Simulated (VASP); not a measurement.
Wanted: the native input for a VASP 6.6.1 run.

- Task: band structure
- Functional: LDA
- Potentials or basis: VASP PAW LDA potentials, release 64 (Ga_d, F)
- Cutoff: 520 eV
- k mesh: 7 × 7 × 7
- Occupations: fermi-dirac, width 0.05 eV
- Spin: spin-orbit coupling, no magnetisation
- Further INCAR settings: ALGO = Normal; EDIFF = 1e-06

The structure of GaF lies in POSCAR:

```
GaF
1.0
    0.0000000000      2.5769602800      2.5769602800
    2.5769602800      0.0000000000      2.5769602800
    2.5769602800      2.5769602800      0.0000000000
Ga F
1 1
Direct
    0.2500000000      0.2500000000      0.2500000000
    0.0000000000      0.0000000000      0.0000000000
```

The cell was built by a generator and needn't be a form met in nature.

One way to write it, as run:

INCAR

```
PREC = Accurate
ENCUT = 520
EDIFF = 1E-6
ISMEAR = -1
SIGMA = 0.05
LREAL = F
LASPH = T
NELM = 80
ALGO = Normal
ISIF = 2
LWAVE = F
LCHARG = F
LNONCOLLINEAR = T
MAGMOM = 0 0 0 0 0 0
LORBIT = 11
LSORBIT = T
GGA_COMPAT = F
GGA = CA
```

KPOINTS

```
Automatic mesh
0
Gamma
  7 7 7
```

KPOINTS_OPT

```
path GXWKGLUWLK,UX
20
line-mode
reciprocal
 0.0000000000  0.0000000000  0.0000000000  G
 0.5000000000  0.0000000000  0.5000000000  X

 0.5000000000  0.0000000000  0.5000000000  X
 0.5000000000  0.2500000000  0.7500000000  W

 0.5000000000  0.2500000000  0.7500000000  W
 0.3750000000  0.3750000000  0.7500000000  K

 0.3750000000  0.3750000000  0.7500000000  K
 0.0000000000  0.0000000000  0.0000000000  G

 0.0000000000  0.0000000000  0.0000000000  G
 0.5000000000  0.5000000000  0.5000000000  L

 0.5000000000  0.5000000000  0.5000000000  L
 0.6250000000  0.2500000000  0.6250000000  U

 0.6250000000  0.2500000000  0.6250000000  U
 0.5000000000  0.2500000000  0.7500000000  W

 0.5000000000  0.2500000000  0.7500000000  W
 0.5000000000  0.5000000000  0.5000000000  L

 0.5000000000  0.5000000000  0.5000000000  L
 0.3750000000  0.3750000000  0.7500000000  K

 0.6250000000  0.2500000000  0.6250000000  U
 0.5000000000  0.0000000000  0.5000000000  X
```

Potentials or basis: VASP PAW LDA potentials, release 64 (Ga_d, F).

The run is started by

```console
$ cat potpaw_LDA.64/Ga_d/POTCAR potpaw_LDA.64/F/POTCAR > POTCAR
$ mpirun -np 1 vasp_ncl > vasp.out
```

It gave:

```json
{"Pressure": "8.3 GPa", "Valence electrons inside the program's atomic spheres": "Ga 11.46; F 6.04"}
```

Wall time 2.2 min on 1 thread of Intel(R) Xeon(R) 6975P-C (Granite Rapids) (shared host), peak memory 0.27 GiB.
